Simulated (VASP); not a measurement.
The system is RuF2.

```
Ru F
1.0
     1.47662    0.85253    4.46437
    -1.47662    0.85253    4.46437
     0.00000   -1.70505    4.46437
Ru F
1 2
Direct
  0.00000 0.00000 0.00000
  0.25200 0.25200 0.25200
  0.74800 0.74800 0.74800
```

The cell was built by a generator and needn't be a form met in nature.

Base run:

- Program: VASP 6.6.1
- Functional: PBEsol
- Potentials or basis: VASP PAW PBE potentials, release 64 (Ru_pv, F)
- Cutoff: 520 eV
- k mesh: 7 × 7 × 7
- Occupations: gaussian, width 0.05 eV
- Spin: collinear spin, random start
- Starting moments: [-0.05, 0.0, 0.0] μB

Its results: band gap on the k mesh 0.68 eV, indirect (least direct gap 1.05 eV); pressure 23.8 GPa; net moment 0.00 μB per cell; largest force 1.137 eV/Å.

**Question.** The run is repeated on the same cell with these changes: moments at the start from [-0.05, 0.0, 0.0] to [0.28, 0.0, 0.0]; hubbard terms from none to Ru d U = 8 eV. What comes out?

**Answer.** Band gap on the k mesh 4.67 eV, indirect (least direct gap 4.72 eV); pressure 32.9 GPa; net moment 0.00 μB per cell; largest force 1.858 eV/Å.

Caveats: an odd mesh through Γ misses points on the zone boundary, where band edges often lie; so large a pressure means that the cell lies far from this level's equilibrium, or that cutoff or potentials fall short (some runs); the potentials were made for another functional, which shifts forces and pressure (some runs); the pressure on the cell as given is tens of GPa (some runs); the PAW data sets were made with another functional, which shifts forces and pressure a little (some runs).

Wall time of the runs with 3 atoms in the input: PBEsol single point, 74 s; PBEsol+U single point, 88 s. They ran on one MPI rank of AMD EPYC 9R45 (Zen 5). Launch command: `mpirun -np 1 vasp_std > vasp.out`. This isn't a like-for-like benchmark. The hosts were shared with other jobs, which can slow a run.
